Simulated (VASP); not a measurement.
Here is the system:

```
CELL_PARAMETERS angstrom
      3.54025     0.00000     0.00000
      0.00000     3.54025     0.00000
      0.00000     0.00000     3.54025
ATOMIC_POSITIONS crystal
  Fe 0.00000 0.00000 0.00000
  Ni 0.00000 0.50000 0.50000
  Ni 0.50000 0.00000 0.50000
  Ni 0.50000 0.50000 0.00000
```
Starting moments (μB, in the order of the record's atoms Fe Ni Ni Ni): 2.9 0.6 0.6 0.6.

Level of theory: PBE GGA, VASP's PBE PAW potentials (set 64) (plane waves; VASP). Numerical set-up: 480 eV cut-off, 12×12×12 Γ-centred mesh, first-order Methfessel-Paxton smearing of 0.10 eV, potentials Fe Ni.

Each row applies one change to this cell, which was relaxed at other settings and keeps the small stress of the first row; at a fixed cut-off the stress holds a Pulay part, so it need not integrate to ΔE exactly. Stress is in GPa, positive when the cell is compressed.

```csv
change,ΔE (meV/atom),σxx,σyy,σzz,"largest shear component, with its sign (GPa)",largest force (eV/Å),moment (μB)
none,0.0,0.42,0.42,0.42,0.00,0.000,4.79
uniaxial strain of +0.5 % along z,0.1,-0.37,-0.37,-0.99,0.00,0.000,4.79
uniaxial strain of -0.5 % along z,0.4,1.20,1.20,1.80,0.00,0.000,4.78
uniaxial strain of +1.0 % along z,0.7,-1.09,-1.09,-2.35,0.00,0.000,4.79
uniaxial strain of -1.0 % along z,1.3,2.04,2.04,3.24,0.00,0.000,4.78
uniaxial strain of +1.5 % along z,1.7,-1.79,-1.79,-3.67,0.00,0.000,4.79
uniaxial strain of -1.5 % along z,2.7,2.90,2.90,4.73,0.00,0.000,4.77
uniaxial strain of +2.0 % along z,3.2,-2.46,-2.46,-4.95,0.00,0.000,4.79
uniaxial strain of -2.0 % along z,4.6,3.78,3.78,6.26,0.00,0.000,4.77
uniaxial strain of +2.5 % along z,5.1,-3.13,-3.13,-6.20,0.00,0.000,4.80
uniaxial strain of -2.5 % along z,7.0,4.70,4.70,7.82,0.00,0.000,4.76
uniaxial strain of +3.0 % along z,7.4,-3.75,-3.75,-7.38,0.00,0.000,4.80
uniaxial strain of -3.0 % along z,10.0,5.66,5.66,9.40,0.00,0.000,4.75
```

Failed runs are left out, and for metals the shear rows, which the mesh's noise covers.

The compound is Ni3Fe in the L1_2 structure. The spin order is the one that the start imposed; others were not tried in this run.
